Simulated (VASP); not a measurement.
# LaReS3 (Pm-3m) in VASP: single point with PBEsol

Aim: the single point of LaReS3 with PBEsol.

Program: VASP 6.6.1. These are calculated values, not measurements. Logs are shortened: lines on timing, memory, paths and dates and some standing lists are left out, and cuts for length are marked.

### 1 The cell of the first run

It takes space group Pm-3m (No. 221, cubic). Conventional cell: a = 4.624 Å, b = 4.624 Å, c = 4.624 Å, α = 90.00°, β = 90.00°, γ = 90.00°. La (site symmetry m-3m) has 12 S at 3.27 Å and 8 Re at 4.00 Å within 4.3 Å. Re (site symmetry m-3m) has 6 S at 2.31 Å within 3.1 Å. S (site symmetry 4/mmm) has 2 Re at 2.31 Å within 3.1 Å.

### 2 Single point, PBEsol

File INCAR:

```
SYSTEM = LaReS3
PREC = Accurate
ENCUT = 520
EDIFF = 1E-6
ISMEAR = 0
SIGMA = 0.08
LREAL = .FALSE.
LASPH = .TRUE.
NELM = 100
ALGO = Normal
ISIF = 2
LWAVE = .FALSE.
LCHARG = .FALSE.
GGA = PS
NBANDS = 26
```

File KPOINTS:

```
Automatic mesh
0
G
  6 6 6
  0 0 0
```

File POSCAR:

```
LaReS3
1.0
   -4.6240040900      0.0000000000      0.0000000000
    0.0000000000      0.0000000000     -4.6240040900
    0.0000000000     -4.6240040900      0.0000000000
La Re S
1 1 3
Direct
    0.0000000000      0.0000000000      0.0000000000
    0.5000000000      0.5000000000      0.5000000000
    0.5000000000      0.5000000000      0.0000000000
    0.5000000000      0.0000000000      0.5000000000
    0.0000000000      0.5000000000      0.5000000000
```

Potentials or basis: VASP PAW PBE potentials, release 64 (La, Re, S).

Command:

```
> cat potpaw_PBE.64/La/POTCAR potpaw_PBE.64/Re/POTCAR potpaw_PBE.64/S/POTCAR > POTCAR
> mpirun -np 1 vasp_std > vasp.out
```

OUTCAR:

```text
SYSTEM = LaReS3
   PREC = Accurate
   ENCUT = 520
   EDIFF = 1E-6
   ISMEAR = 0
   LREAL = .FALSE.
   LASPH = .TRUE.
   NELM = 100
   ISIF = 2
   GGA = PS

 ion  position               nearest neighbor table
   1  0.000  0.000  0.000-
   2  0.500  0.500  0.500-   3 2.31   4 2.31   5 2.31   3 2.31   4 2.31   5 2.31
   3  0.500  0.500  0.000-   2 2.31   2 2.31
   4  0.500  0.000  0.500-   2 2.31   2 2.31
   5  0.000  0.500  0.500-   2 2.31   2 2.31

  LATTYP: Found a simple cubic cell.
 ALAT       =     4.6240040900

  Lattice vectors:

 A1 = (  -4.6240040900,   0.0000000000,   0.0000000000)
 A2 = (   0.0000000000,   0.0000000000,  -4.6240040900)
 A3 = (   0.0000000000,  -4.6240040900,   0.0000000000)

Analysis of symmetry for initial positions (statically):
=====================================================================
 Subroutine PRICEL returns:
 Original cell was already a primitive cell.

 Routine SETGRP: Setting up the symmetry group for a
 simple cubic supercell.

 Subroutine GETGRP returns: Found 48 space group operations
[... 9 lines left out ...]

 Routine SETGRP: Setting up the symmetry group for a
 simple cubic supercell.

 Subroutine GETGRP returns: Found 48 space group operations
[... 11 lines left out ...]
                                     Primitive cell

  volume of cell :      98.8677

  direct lattice vectors                    reciprocal lattice vectors
    -4.624004090  0.000000000  0.000000000    -0.216262784  0.000000000  0.000000000
     0.000000000  0.000000000 -4.624004090     0.000000000  0.000000000 -0.216262784
     0.000000000 -4.624004090  0.000000000     0.000000000 -0.216262784  0.000000000

  length of vectors
     4.624004090  4.624004090  4.624004090     0.216262784  0.216262784  0.216262784

  position of ions in fractional coordinates (direct lattice)
     0.000000000  0.000000000  0.000000000
     0.500000000  0.500000000  0.500000000
     0.500000000  0.500000000  0.000000000
     0.500000000  0.000000000  0.500000000
     0.000000000  0.500000000  0.500000000

  ion indices of the primitive-cell ions
   primitive index   ion index
                 1           1
                 2           2
                 3           3
                 4           4
                 5           5

----------------------------------------------------------------------------------------

 KPOINTS: Automatic mesh

Automatic generation of k-mesh.
 Grid dimensions read from file:
 generate k-points for:    6    6    6

 Generating k-lattice:

  Cartesian coordinates                     Fractional coordinates (reciprocal lattice)
    -0.036043797  0.000000000  0.000000000     0.166666667  0.000000000  0.000000000
     0.000000000  0.000000000 -0.036043797     0.000000000  0.166666667  0.000000000
     0.000000000 -0.036043797  0.000000000     0.000000000  0.000000000  0.166666667

  Length of vectors
     0.036043797  0.036043797  0.036043797

  Shift w.r.t. Gamma in fractional coordinates (k-lattice)
     0.000000000  0.000000000  0.000000000

 Subroutine IBZKPT returns following result:
 ===========================================

 Found     20 irreducible k-points:

 Following reciprocal coordinates:
            Coordinates               Weight
  0.000000  0.000000  0.000000      1.000000
  0.166667  0.000000  0.000000      6.000000
  0.333333  0.000000  0.000000      6.000000
  0.500000  0.000000  0.000000      3.000000
  0.166667  0.166667  0.000000     12.000000
  0.333333  0.166667  0.000000     24.000000
[... 12 lines left out ...]
  0.500000  0.500000  0.333333      6.000000
  0.500000  0.500000  0.500000      1.000000
   k-points           NKPTS =     20   k-points in BZ     NKDIM =     20   number of bands    NBANDS=     26
   number of dos      NEDOS =    301   number of ions     NIONS =      5
   total plane-waves  NPLWV =  46656
   dimension x,y,z NGX =    36 NGY =   36 NGZ =   36
   dimension x,y,z NGXF=    72 NGYF=   72 NGZF=   72
   ions per type =               1   1   3
   NGX,Y,Z   is equivalent  to a cutoff of  12.94, 12.94, 12.94 a.u.
   NGXF,Y,Z  is equivalent  to a cutoff of  25.89, 25.89, 25.89 a.u.
 SYSTEM =  LaReS3
   PREC   = accura    normal or accurate (medium, high low for compatibility)
   ISTART =      0    job   : 0-new  1-cont  2-samecut
   ICHARG =      2    charge: 1-file 2-atom 10-const
   ISPIN  =      1    spin polarized calculation?
   LNONCOLLINEAR =      F non collinear calculations
   LSORBIT =      F    spin-orbit coupling
   LASPH  =      T    aspherical Exc in radial PAW
   ENCUT  =  520.0 eV  38.22 Ry    6.18 a.u.   8.60  8.60  8.60*2*pi/ulx,y,z
   NELM   =    100;   NELMIN=  2; NELMDL= -5     # of ELM steps
   EDIFF  = 0.1E-05   stopping-criterion for ELM
   LREAL  =      F    real-space projection
   EDIFFG = 0.1E-04   stopping-criterion for IOM
   NSW    =      0    number of steps for IOM
   IBRION =     -1    ionic relax: 0-MD 1-quasi-New 2-CG
   NFREE  =      0    steps in history (QN), initial steepest desc. (CG)
   ISIF   =      2    stress and relaxation
   ISYM   =      2    0-nonsym 1-usesym 2-fastsym
   POTIM  = 0.5000    time-step for ionic-motion
   TEBEG  =    0.0;   TEEND  =   0.0 temperature during run
   PSTRESS=    0.0 pullay stress
   NELECT =      36.0000    total number of electrons
   NUPDOWN=      -1.0000    fix difference up-down
   EMIN   =  10.00;   EMAX   =-10.00  energy-range for DOS
   EFERMI =   0.00;   METHOD = LEGACY
   ISMEAR =     0;   SIGMA  =   0.08  broadening in eV -4-tet -1-fermi 0-gaus
   EFERMI_NEDOS =   21; number of points for ismear=-14 and -15
   IALGO  =     38    algorithm
   IMIX   =      4    mixing-type and parameters
     AMIX     =   0.40;   BMIX     =  1.00
     AMIX_MAG =   1.60;   BMIX_MAG =  1.00
  volume/ion in A,a.u.               =      19.77       133.44
  Fermi-wavevector in a.u.,A,eV,Ry     =   1.169026  2.209139 18.594014  1.366621
  Thomas-Fermi vector in A             =   2.305504
   LORBIT       =      0    0 simple, 1 ext, 2 COOP (PROOUT), +10 PAW based schemes
   GGA     = PS    functional components
   LHFCALC =     F    Hartree Fock is set to
   AEXX    =    0.0000 exact exchange contribution
   IVDW    =     0    specifies the selected vdW correction
   LEPSILON=     F    determine dielectric tensor
   LRPA    =     F    only Hartree local field effects (RPA)
 non-spin polarized calculation
 Gauss-broadening in eV      SIGMA  =   0.08
  energy-cutoff  :      520.00
  volume of cell :       98.87
 maximum number of plane-waves:      2688
 NGX is ok and might be reduce to    36
   NGX = 17   NGY = 17   NGZ = 17

 number of electron      35.9999995 magnetization

 Free energy of the ion-electron system (eV)
  ---------------------------------------------------
  ext. energy  EPLUGINS =         0.00000000
  ---------------------------------------------------
  free energy    TOTEN  =       -35.84487457 eV

  energy without entropy =      -35.83279278  energy(sigma->0) =      -35.83883368

 E-fermi :   8.1883     XC(G=0): -10.9116

 val. band max:        8.1616348003   @ k =   0.3333   0.0000   0.0000
 cond. band min:       8.1940958125   @ k =   0.1667   0.0000   0.0000
 fundamental gap:      0.0324610122
 Fermi energy:         8.1883078617

 k-point     1 :       0.0000    0.0000    0.0000
  band No.  band energies     occupation
      1     -25.2870      2.00000
      2      -8.9442      2.00000
      3      -8.9442      2.00000
      4      -8.9442      2.00000
      5      -7.1268      2.00000
      6      -5.2722      2.00000
[... 18 lines left out ...]
     25       9.7865      0.00000
     26       9.8691      0.00000

 k-point     2 :       0.1667    0.0000    0.0000
  band No.  band energies     occupation
      1     -25.2855      2.00000
      2      -9.0552      2.00000
      3      -8.9390      2.00000
      4      -8.9390      2.00000
      5      -6.9043      2.00000
      6      -5.2567      2.00000
[... 18 lines left out ...]
     25       9.7723      0.00000
     26       9.8612      0.00000

 k-point     3 :       0.3333    0.0000    0.0000
  band No.  band energies     occupation
      1     -25.2825      2.00000
      2      -9.2417      2.00000
      3      -8.9287      2.00000
      4      -8.9287      2.00000
      5      -6.4133      2.00000
      6      -5.2253      2.00000
[... 18 lines left out ...]
     25       9.7422      0.00000
     26       9.8427      0.00000

 k-point     4 :       0.5000    0.0000    0.0000
  band No.  band energies     occupation
      1     -25.2810      2.00000
      2      -9.3230      2.00000
      3      -8.9235      2.00000
      4      -8.9235      2.00000
      5      -6.0947      2.00000
      6      -5.2608      2.00000
[... 18 lines left out ...]
     25       9.7542      0.00000
     26       9.9064      0.00000

 k-point     5 :       0.1667    0.1667    0.0000
  band No.  band energies     occupation
      1     -25.2840      2.00000
      2      -9.0730      2.00000
      3      -8.9992      2.00000
      4      -8.9338      2.00000
      5      -6.7167      2.00000
      6      -5.2394      2.00000
[... 18 lines left out ...]
     25       9.7163      0.00000
     26       9.7496      0.00000

 k-point     6 :       0.3333    0.1667    0.0000
  band No.  band energies     occupation
      1     -25.2811      2.00000
      2      -9.2109      2.00000
      3      -8.9954      2.00000
      4      -8.9232      2.00000
      5      -6.2972      2.00000
      6      -5.2229      2.00000
[... 311 lines left out ...]
 k-point    17 :       0.3333    0.3333    0.3333
  band No.  band energies     occupation
      1     -25.2743      2.00000
      2      -9.1008      2.00000
      3      -9.0440      2.00000
      4      -9.0440      2.00000
      5      -5.6289      2.00000
      6      -5.1198      2.00000
[... 18 lines left out ...]
     25       9.6827      0.00000
     26       9.9243      0.00000

 k-point    18 :       0.5000    0.3333    0.3333
  band No.  band energies     occupation
      1     -25.2730      2.00000
      2      -9.1109      2.00000
      3      -9.0540      2.00000
      4      -9.0237      2.00000
      5      -5.4913      2.00000
      6      -5.1607      2.00000
[... 18 lines left out ...]
     25       9.7107      0.00000
     26       9.8874      0.00000

 k-point    19 :       0.5000    0.5000    0.3333
  band No.  band energies     occupation
      1     -25.2717      2.00000
      2      -9.0813      2.00000
      3      -9.0813      2.00000
      4      -9.0187      2.00000
      5      -5.3973      2.00000
      6      -5.0776      2.00000
[... 18 lines left out ...]
     25       9.7611      0.00000
     26       9.7985      0.00000

 k-point    20 :       0.5000    0.5000    0.5000
  band No.  band energies     occupation
      1     -25.2703      2.00000
      2      -9.0568      2.00000
      3      -9.0568      2.00000
      4      -9.0568      2.00000
      5      -5.1360      2.00000
      6      -5.1360      2.00000
[... 18 lines left out ...]
     25      10.0641      0.00000
     26      10.1318      0.00000

------------------------ aborting loop because EDIFF is reached ----------------------------------------

  FORCE on cell =-STRESS in cart. coord.  units (eV):
  Direction    XX          YY          ZZ          XY          YZ          ZX
  --------------------------------------------------------------------------------------
  -------------------------------------------------------------------------------------
  Total        0.5956834      0.5956834      0.5956834      0.0000000     -0.0000000      0.0000000
  in kB        9.6532029      9.6532029      9.6532029      0.0000000     -0.0000000      0.0000000
  external PRESSURE =       9.6532029 kB  Pullay stress =       0.0000000 kB

 VOLUME and BASIS-vectors are now :
 -----------------------------------------------------------------------------
  energy-cutoff  :      520.00
  volume of cell :       98.87
      direct lattice vectors                 reciprocal lattice vectors
    -4.624004090  0.000000000  0.000000000    -0.216262784  0.000000000  0.000000000
     0.000000000  0.000000000 -4.624004090     0.000000000  0.000000000 -0.216262784
     0.000000000 -4.624004090  0.000000000     0.000000000 -0.216262784  0.000000000

 POSITION                                       TOTAL-FORCE (eV/Angst)
 -----------------------------------------------------------------------------------
      0.00000      0.00000      0.00000         0.000000      0.000000      0.000000
     -2.31200     -2.31200     -2.31200         0.000000      0.000000      0.000000
     -2.31200      0.00000     -2.31200         0.000000      0.000000      0.000000
     -2.31200     -2.31200      0.00000         0.000000      0.000000      0.000000
      0.00000     -2.31200     -2.31200         0.000000      0.000000      0.000000
 -----------------------------------------------------------------------------------
    total drift:                               -0.000000     -0.000000     -0.000000

  FREE ENERGIE OF THE ION-ELECTRON SYSTEM (eV)
  ---------------------------------------------------
  free  energy   TOTEN  =       -35.8448745698 eV

  energy  without entropy=      -35.8327927819  energy(sigma->0) =      -35.83883368
```

It took 59 s on 1 thread of Intel Xeon Platinum 8488C (Sapphire Rapids), shared host; peak memory 0.24 GiB.

Results:

- Free energy: -35.8449 eV
- Pressure: 1.0 GPa
- Band gap on the k mesh: zero (band 18 reaches 9.03 eV, above the bottom of band 19 at 6.73 eV)

Caveat: the PAW data sets were made with another functional, which shifts forces and pressure a little; spin-orbit coupling is left out, which moves the levels of the heavy elements.
